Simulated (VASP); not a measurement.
Method: PBE GGA with D3 dispersion (zero damping), VASP's PBE PAW potentials (set 64) (plane waves; VASP).

A VASP calculation is set up with these files.

File POSCAR:
```
SnS2
1
    1.8409187207    -3.1885650402     0.0000000000
    1.8409187207     3.1885650402     0.0000000000
   -0.0000000000    -0.0000000000     5.9348693399
Sn S
1 2
Direct
  0.0000000000   1.0000000000   1.0000000000
  0.3333330000   0.6666670000   0.2491956075
  0.6666670000   0.3333330000   0.7508043925
```

**INCAR**
```
EDIFF = 1E-7
ALGO = Normal   ! blocked Davidson
GGA = PE
LORBIT = 11   ! lm-projected
LMAXMIX = 4   ! l cut-off of mixed one-centre charges
LCHARG = .FALSE.
SIGMA = 0.05
ICHARG = 11   ! fixed density
LREAL = .FALSE.   ! projection in real space or not
ENCUT = 520
NELM = 100
SYSTEM = SnS2
PREC = Accurate
LASPH = .TRUE.   ! aspherical one-centre terms
IVDW = 11   ! D3, zero damping
LWAVE = .FALSE.
ISMEAR = 0   ! Gaussian
```

**KPOINTS**
```
k-points along high-symmetry lines
10
Line-mode
Reciprocal
  0.000000   0.000000   0.000000 ! GAMMA
  0.500000  -0.000000   0.000000 ! M

  0.500000  -0.000000   0.000000 ! M
  0.333333   0.333333   0.000000 ! K

  0.333333   0.333333   0.000000 ! K
  0.000000   0.000000   0.000000 ! GAMMA

  0.000000   0.000000   0.000000 ! GAMMA
  0.000000   0.000000   0.500000 ! A

  0.000000   0.000000   0.500000 ! A
  0.500000  -0.000000   0.500000 ! L

  0.500000  -0.000000   0.500000 ! L
  0.333333   0.333333   0.500000 ! H

  0.333333   0.333333   0.500000 ! H
  0.000000   0.000000   0.500000 ! A

  0.500000  -0.000000   0.500000 ! L
  0.500000  -0.000000   0.000000 ! M

  0.333333   0.333333   0.500000 ! H
  0.333333   0.333333   0.000000 ! K
```

POTCAR, in this order: Sn_d S (PBE.64 set). Program: vasp_std. Read from the step before: CHGCAR.

Output

OSZICAR:
```
       N       E                     dE             d eps       ncg     rms          rms(c)
DAV:   1     0.202676434584E+03    0.20268E+03   -0.12732E+04  3090   0.183E+03
DAV:   2     0.104072977425E+02   -0.19227E+03   -0.18858E+03  3350   0.416E+02
DAV:   3    -0.114645841928E+02   -0.21872E+02   -0.20815E+02  3881   0.124E+02
DAV:   4    -0.122206791017E+02   -0.75609E+00   -0.75473E+00  3806   0.242E+01
DAV:   5    -0.122410141133E+02   -0.20335E-01   -0.20325E-01  4664   0.400E+00
DAV:   6    -0.122412485535E+02   -0.23444E-03   -0.23444E-03  4022   0.364E-01
DAV:   7    -0.122412534604E+02   -0.49069E-05   -0.49069E-05  4766   0.563E-02
DAV:   8    -0.122412535149E+02   -0.54510E-07   -0.54482E-07  4078   0.534E-03
   1 F= -.12813054E+02 E0= -.12813054E+02  d E =-.189460E-15
```

**OUTCAR**
```
 val. band max:        4.4168212484   @ k =   0.0741   0.0741   0.0000

 cond. band min:       5.7833620363   @ k =   0.5000   0.0000   0.3333



 k-point     1 :       0.0000    0.0000    0.0000
  band No.  band energies     occupation
      1     -16.5159      2.00000
      2     -16.5159      2.00000
      3     -16.4790      2.00000
      4     -16.4537      2.00000
      5     -16.4537      2.00000
      6      -9.2099      2.00000
      7      -7.2465      2.00000
      8      -1.1549      2.00000
      9       3.7760      2.00000
     10       3.7760      2.00000
     11       4.0413      2.00000
     12       4.0413      2.00000
     13       4.4011      2.00000
     14       6.2018      0.00000
     15       8.0247      0.00000
     16       9.7773      0.00000
     17       9.7773      0.00000

 k-point     2 :       0.0556    0.0000    0.0000
  band No.  band energies     occupation
      1     -16.5176      2.00000
      2     -16.5141      2.00000
      3     -16.4778      2.00000
      4     -16.4549      2.00000
      5     -16.4536      2.00000
      6      -9.1764      2.00000
      7      -7.2234      2.00000
      8      -1.1459      2.00000
      9       3.4101      2.00000
     10       3.6210      2.00000
     11       3.9345      2.00000
     12       4.1322      2.00000
     13       4.4081      2.00000
     14       6.4335      0.00000
     15       8.2174      0.00000
     16       9.6683      0.00000
     17       9.8432      0.00000

 k-point     3 :       0.1111    0.0000    0.0000
  band No.  band energies     occupation
      1     -16.5228      2.00000
      2     -16.5092      2.00000
      3     -16.4740      2.00000
      4     -16.4581      2.00000
      5     -16.4532      2.00000
      6      -9.0765      2.00000
      7      -7.1569      2.00000
      8      -1.1263      2.00000
      9       2.7140      2.00000
     10       3.3441      2.00000
     11       3.5558      2.00000
     12       4.2295      2.00000
...
```

The density is held fixed in this step, so its total energy and stress have no physical meaning. Unless said otherwise, spin-orbit coupling is left out, though it shifts the bands of the heavy elements here.

The compound is SnS2 in the 1T layered structure. It was relaxed first.
